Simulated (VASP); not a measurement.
These are vdW-DF-cx, VASP's PBE PAW potentials (set 64) (plane waves; VASP) values and carry that method's errors.

VASP ran on this input.

**KPOINTS**
```
k-points along high-symmetry lines
10
Line-mode
Reciprocal
  0.000000   0.000000   0.000000 ! GAMMA
  0.000000   0.500000   0.000000 ! M

  0.000000   0.500000   0.000000 ! M
 -0.333333   0.666667   0.000000 ! K

 -0.333333   0.666667   0.000000 ! K
  0.000000   0.000000   0.000000 ! GAMMA

  0.000000   0.000000   0.000000 ! GAMMA
  0.000000   0.000000   0.500000 ! A

  0.000000   0.000000   0.500000 ! A
  0.000000   0.500000   0.500000 ! L

  0.000000   0.500000   0.500000 ! L
 -0.333333   0.666667   0.500000 ! H

 -0.333333   0.666667   0.500000 ! H
  0.000000   0.000000   0.500000 ! A

  0.000000   0.500000   0.500000 ! L
  0.000000   0.500000   0.000000 ! M

 -0.333333   0.666667   0.500000 ! H
 -0.333333   0.666667   0.000000 ! K
```

File POSCAR:
```
MnAs
1
    1.7983101352    -3.1147640706    -0.0000000000
    1.7983101352     3.1147640706    -0.0000000000
    0.0000000000    -0.0000000000     5.3368073754
Mn As
2 2
Direct
  0.0000000000   0.0000000000   0.5000000000
  0.0000000000   0.0000000000   0.0000000000
  0.3333330000   0.6666670000   0.2500000000
  0.6666670000   0.3333330000   0.7500000000
```

### INCAR
```
SYSTEM = MnAs
PREC = Accurate; ENCUT = 520; LREAL = F
LASPH = T; ICHARG = 11
EDIFF = 1E-7; NELM = 100; ALGO = Normal
LMAXMIX = 4
ISMEAR = 0; SIGMA = 0.05
GGA = CX; LUSE_VDW = T; AGGAC = 0.0
MAGMOM = 2*2.5 2*-0.1
ISPIN = 2
LWAVE = F; LCHARG = F; LORBIT = 11
```

POTCAR, in this order: Mn_pv As (PBE.64 set). Program: vasp_std. Read from the step before: CHGCAR.

Output

**OUTCAR**
```
 ion  position               nearest neighbor table
   1  0.000  0.000  0.500-   3 2.47   4 2.47   4 2.47   3 2.47   4 2.47   3 2.47   2 2.67   2 2.67
  LATTYP: Found a hexagonal cell.
 ALAT       =     3.5966198795
 C/A-ratio  =     1.4838397034
 Subroutine PRICEL returns:
 Original cell was already a primitive cell.
 Subroutine GETGRP returns: Found 24 space group operations
The static configuration has the point symmetry D_3d.
 The point group associated with its full space group is D_6h.
The dynamic configuration has the point symmetry D_3d.
The overall configuration has the point symmetry D_3d.
 Subroutine INISYM returns: Found 24 space group operations
   k-points           NKPTS =     90   k-points in BZ     NKDIM =     90   number of bands    NBANDS=     24
   number of dos      NEDOS =    301   number of ions     NIONS =      4
   total plane-waves  NPLWV =  31360
   dimension x,y,z NGX =    28 NGY =   28 NGZ =   40
   dimension x,y,z NGXF=    56 NGYF=   56 NGZF=   80
   ions per type =               2   2
   PREC   = accura    normal or accurate (medium, high low for compatibility)
   ISTART =      0    job   : 0-new  1-cont  2-samecut
   ICHARG =     11    charge: 1-file 2-atom 10-const
   ISPIN  =      2    spin polarized calculation?
   LNONCOLLINEAR =      F non collinear calculations
   LSORBIT =      F    spin-orbit coupling
...
```

OSZICAR:
```
       N       E                     dE             d eps       ncg     rms          rms(c)
DAV:   1     0.347629404001E+03    0.34763E+03   -0.20374E+04  9000   0.166E+03
DAV:   2    -0.194390525516E+01   -0.34957E+03   -0.33967E+03  8848   0.454E+02
DAV:   3    -0.189712870301E+02   -0.17027E+02   -0.16504E+02 10840   0.108E+02
DAV:   4    -0.192713631604E+02   -0.30008E+00   -0.29985E+00  8888   0.138E+01
DAV:   5    -0.192758938358E+02   -0.45307E-02   -0.45303E-02 10256   0.187E+00
DAV:   6    -0.192760428194E+02   -0.14898E-03   -0.14898E-03  9048   0.328E-01
DAV:   7    -0.192760494462E+02   -0.66268E-05   -0.66267E-05 10384   0.665E-02
DAV:   8    -0.192760497784E+02   -0.33220E-06   -0.33259E-06  8600   0.144E-02
DAV:   9    -0.192760497971E+02   -0.18750E-07   -0.17998E-07  6688   0.329E-03
   1 F= -.19276050E+02 E0= -.19273141E+02  d E =-.581688E-02  mag=     4.9233
```

File OUTCAR:
```



 magnetization (x)

# of ion       s       p       d       tot
------------------------------------------
    1        0.030   0.021   2.419   2.469
    2        0.030   0.021   2.419   2.469
    3        0.002  -0.091   0.006  -0.082
    4        0.002  -0.091   0.006  -0.082
--------------------------------------------------
tot          0.063  -0.140   4.850   4.774
```
(Selected blocks of OUTCAR.)

File OUTCAR:
```
 val. band max:        7.9891702949   @ k =  -0.0741   0.1481   0.5000

 cond. band min:       7.9969044674   @ k =   0.0000   0.1111   0.5000



 spin component 1

 k-point     1 :       0.0000    0.0000    0.0000
  band No.  band energies     occupation
      1     -41.2928      1.00000
      2     -41.2928      1.00000
      3     -41.2722      1.00000
      4     -41.2722      1.00000
      5     -41.1728      1.00000
      6     -40.9748      1.00000
      7      -5.9761      1.00000
      8      -2.7443      1.00000
      9       1.0469      1.00000
     10       3.5593      1.00000
     11       3.5593      1.00000
     12       4.5558      1.00000
     13       5.2085      1.00000
     14       5.2085      1.00000
     15       5.5848      1.00000
     16       5.5848      1.00000
     17       6.7397      1.00000
     18       6.7397      1.00000
     19       8.4675      0.00000
     20       8.6955      0.00000
     21       8.6956      0.00000
     22      10.1055      0.00000
     23      11.6127      0.00000
     24      11.6128      0.00000

 k-point     2 :       0.0000    0.0556    0.0000
  band No.  band energies     occupation
      1     -41.2931      1.00000
      2     -41.2929      1.00000
      3     -41.2725      1.00000
      4     -41.2722      1.00000
      5     -41.1727      1.00000
      6     -40.9747      1.00000
      7      -5.9339      1.00000
      8      -2.7410      1.00000
      9       1.0964      1.00000
     10       3.5496      1.00000
     11       3.5720      1.00000
     12       4.5457      1.00000
     13       5.1613      1.00000
     14       5.1835      1.00000
     15       5.5354      1.00000
     16       5.6024      1.00000
     17       6.7210      1.00000
     18       6.7382      1.00000
     19       8.4554      0.00000
     20       8.4619      0.00000
     21       8.6388      0.00000
     22      10.1719      0.00000
     23      11.0961      0.00000
...
```

The density is held fixed in this step, so its total energy and stress have no physical meaning. The occupations, the Fermi level and the site moments are summed over the k-points of the band path alone, not over a uniform mesh, so they are only rough.

The compound is MnAs in the NiAs type structure, run as a ferromagnet. It is a metal here: the "val. band max" and "cond. band min" are only the filled and empty levels nearest the Fermi level on this k-path, not the edges of a gap. It was relaxed first, which changed the volume by -12 %.
